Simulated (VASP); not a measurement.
Computed with PBE GGA, VASP's PBE PAW potentials (set 64) (plane waves; VASP).

VASP input:

**POSCAR**
```
WSe2
1
    3.3199300000     0.0000000000     0.0000000000
   -1.6599650000     2.8751440000     0.0000000000
    0.0000000000     0.0000000000    13.7371900000
W Se
2 4
Direct
  0.6675720000   0.3298250000   0.7492500000
  0.3178460000   0.6639310000   0.2547520000
  0.3287910000   0.6834440000   0.8684820000
  0.6822380000   0.3311270000   0.1313560000
  0.6494660000   0.3151590000   0.3672580000
  0.3540870000   0.6765140000   0.6289020000
```

KPOINTS:
```
Automatic mesh
0
Gamma
5 5 1
0 0 0
```

**INCAR**
```
# general
SYSTEM  = WSe2
PREC    = Accurate
ENCUT   = 300   # plane-wave cut-off (eV)
LREAL   = F   # projection in real space or not
LASPH   = T

# electronic loop
EDIFF   = 1E-6   # SCF stop (eV)
NELM    = 100
ALGO    = Normal   # blocked Davidson
LMAXMIX = 6

# smearing
ISMEAR  = 0
SIGMA   = 0.01   # width (eV)

# functional
GGA     = PE   # PBE

# ions
ISIF    = 2

# output
LWAVE   = F
LCHARG  = F
```

POTCAR, in this order: W_sv Se (PBE.64 set). Program: vasp_std.

The resulting files:

### OSZICAR
```
       N       E                     dE             d eps       ncg     rms          rms(c)
DAV:   1     0.396276025039E+03    0.39628E+03   -0.21831E+04   910   0.109E+03
DAV:   2    -0.185859422211E+02   -0.41486E+03   -0.40609E+03   947   0.341E+02
DAV:   3    -0.441665244431E+02   -0.25581E+02   -0.25103E+02  1007   0.794E+01
DAV:   4    -0.448398088098E+02   -0.67328E+00   -0.67077E+00   998   0.128E+01
DAV:   5    -0.448551148149E+02   -0.15306E-01   -0.15287E-01  1063   0.189E+00    0.306E+01
DAV:   6    -0.432956212727E+02    0.15595E+01   -0.10518E+01   920   0.180E+01    0.112E+01
DAV:   7    -0.430719437059E+02    0.22368E+00   -0.38873E+00   939   0.837E+00    0.573E+00
DAV:   8    -0.429347511414E+02    0.13719E+00   -0.58092E-01  1023   0.441E+00    0.112E+00
DAV:   9    -0.429365440221E+02   -0.17929E-02   -0.48470E-02  1032   0.115E+00    0.680E-01
DAV:  10    -0.429357379867E+02    0.80604E-03   -0.84120E-03  1018   0.596E-01    0.122E-01
DAV:  11    -0.429359044743E+02   -0.16649E-03   -0.81858E-04  1166   0.160E-01    0.669E-02
DAV:  12    -0.429359597761E+02   -0.55302E-04   -0.11101E-04   994   0.569E-02    0.544E-02
DAV:  13    -0.429359910244E+02   -0.31248E-04   -0.40890E-05   863   0.308E-02    0.132E-02
DAV:  14    -0.429359983361E+02   -0.73117E-05   -0.73407E-06   864   0.137E-02    0.318E-03
DAV:  15    -0.429359995812E+02   -0.12451E-05   -0.14441E-06   743   0.595E-03    0.151E-03
DAV:  16    -0.429359996885E+02   -0.10734E-06   -0.29073E-07   620   0.290E-03
   1 F= -.42936000E+02 E0= -.42936000E+02  d E =-.976815-119
```

OUTCAR:
```
------------------------ aborting loop because EDIFF is reached ----------------------------------------
  FORCE on cell =-STRESS in cart. coord.  units (eV):
  Direction    XX          YY          ZZ          XY          YZ          ZX
  --------------------------------------------------------------------------------------
  Total        1.8776500      3.3011902      6.5136883      0.4840808      0.6045205      2.3363241
  in kB       22.9423976     40.3361737     79.5886473      5.9148268      7.3864399     28.5467876
  external PRESSURE =      47.6224062 kB  Pullay stress =       0.0000000 kB
  volume of cell :      131.13
      direct lattice vectors                 reciprocal lattice vectors
     3.319930000  0.000000000  0.000000000     0.301211170  0.173904333  0.000000000
    -1.659965000  2.875144000  0.000000000     0.000000000  0.347808666  0.000000000
     0.000000000  0.000000000 13.737190000     0.000000000  0.000000000  0.072795091
 POSITION                                       TOTAL-FORCE (eV/Angst)
 -----------------------------------------------------------------------------------
      1.66879      0.94829     10.29259        -0.076621      0.907850     -0.251480
     -0.04688      1.90890      3.49958         1.119854     -0.498177     -2.298795
     -0.04293      1.96500     11.93050         0.430108     -0.557414      0.778250
      1.71532      0.95204      1.80446        -0.861070     -0.049238     -0.096060
      1.63303      0.90613      5.04509        -0.257374      0.550969      2.387593
      0.05255      1.94508      8.63935        -0.354897     -0.353991     -0.519508
 -----------------------------------------------------------------------------------
    total drift:                                0.000248      0.000063     -0.000461
  FREE ENERGIE OF THE ION-ELECTRON SYSTEM (eV)
  ---------------------------------------------------
  free  energy   TOTEN  =       -42.9359996885 eV

  energy  without entropy=      -42.9359996885  energy(sigma->0) =      -42.93599969
```
(Selected blocks of OUTCAR.)

At this cut-off the stress carries a Pulay error, which pulls relaxed volumes low.

The structure comes from a computed database's WSe2 entry; how it stands against other phases isn't given here. The cell was not relaxed at this level, atoms are displaced from their ideal sites. The k-mesh is coarse (spacing up to 0.46 per Å, 2π included), so the numbers may not be converged in it.
